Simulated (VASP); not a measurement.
Input:

```xyz
3
Lattice="2.2713 -3.9339 0.0000 2.2713 3.9339 0.0000 0.0000 0.0000 6.9582" Properties=species:S:1:pos:R:3 pbc="T T T"
Pb     2.2713    -3.9339     0.0000
I      2.2713     1.3113     1.8613
I      2.2713    -1.3113     5.0969
```

All values below come from MS2 meta-GGA, VASP's PBE PAW potentials (set 64) (plane waves; VASP 6.6.1). Run with 520 eV cut-off, 5×5×3 Γ-centred mesh, Gaussian smearing of 0.050 eV, potentials Pb_d I.

Energy and stress use the plane-wave basis of the starting cell.

Task: The ions, cell shape and volume are relaxed. What does this cell relax into?

Result: 
```xyz
3
Lattice="2.2995 -3.9829 0.0000 2.2995 3.9829 0.0000 0.0000 0.0000 7.3542" Properties=species:S:1:pos:R:3 pbc="T T T"
Pb     0.0000     0.0000     0.0000
I      2.2995     1.3276     1.8541
I      2.2995    -1.3276     5.5001
```
Space group P-3m1 (164), at a tolerance of 0.03 Å.

Task: How do energy and volume change from the first to the last step?

Result: The energy (σ→0) changes by -7.5 meV/atom and the volume by +8.3 %, in 11 ionic steps.

The compound is PbI2 in the 1T layered structure. This run relaxes it. Symmetry was kept, so distortions that lower it aren't found.
